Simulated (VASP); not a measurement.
Band gaps of BaO (rock salt) from VASP (PAW), without and with spin-orbit coupling. Semilocal levels are at their own relaxed cell, hybrids and mBJ at PBE's; 0.00 means no gap at that level.  Unless said otherwise, spin-orbit coupling is left out, though it shifts the bands of the heavy elements here.

The cell of the PBEsol run:

BaO is taken in the cubic space group Fm-3m (No. 225), the rock salt structure, Pearson symbol cF8. Lattice parameters: a = b = c = 5.5335 Å, α = β = γ = 90.00°. Ba on 4a has 6 O at 2.767 Å (octahedral). O on 4b is coordinated by 6 Ba at 2.767 Å (octahedral). (Neighbours: up to the widest gap in distance over summed covalent radii, below 1.35, at either atom; cation-cation and far metal-metal contacts left out.)
(The calculation used a cell of 2 atoms; values per cell refer to that cell.)

```json
[
 {"level": "PBEsol", "gap without SOC (eV)": "1.86", "gap with SOC (eV)": "(withheld)", "shift (eV)": "(withheld)"}
]
```

**Question.** Some entries are withheld; supply them.

**Answer.** 
- PBEsol, gap with SOC (eV): 1.79
- PBEsol, shift (eV): -0.07

Only levels that ran to the end are used. Left out are those held back, those with too coarse a band path, GW runs whose mesh misses a band edge, hybrids' fits of cells that aren't cubic and levels without matching references; a question may draw on a part of the rest.

The compound is BaO in the rock salt structure. It was relaxed first. Symmetry was kept, so distortions that lower it aren't found.
